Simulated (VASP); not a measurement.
GW runs with VASP on LiI (rock salt), on PBE orbitals with a Kohn-Sham gap of 4.23 eV on the mesh.

```yaml
crystal:
  lattice:
    - [0.00000, 3.01000, 3.01000]
    - [3.01000, 0.00000, 3.01000]
    - [3.01000, 3.01000, 0.00000]
  atoms:
    - { symbol: Li, position: [0.00000, 0.00000, 0.00000] }
    - { symbol: I, position: [0.50000, 0.50000, 0.50000] }
```

Run with PREC = Normal, 500 eV cut-off, 4×4×4 Γ-centred mesh, Gaussian smearing of 0.010 eV, potentials Li_sv_GW I_GW.

The mesh is coarse and the basis finite, so the quasiparticle values are not converged. Unless said otherwise, spin-orbit coupling is left out, though it shifts the bands of the heavy elements here.

```tsv
run	level	NBANDS	ENCUTGW (eV)	QP gap (eV)	smallest direct QP gap (eV)
run 1	G0W0@PBE, 1 step(s)	64	150	5.92	5.92
run 2	G0W0@PBE, 1 step(s)	160	200	6.04	6.04
run 3	evGW0@PBE, 4 step(s)	160	200	…	…
```

### Question
What belongs in the gaps?

### Answer

- run 3, QP gap (eV): 6.37
- run 3, smallest direct QP gap (eV): 6.37

Left out are failed runs and those that VASP or the mesh makes unfit.

The compound is LiI in the rock salt structure. The cell was not relaxed at this level.
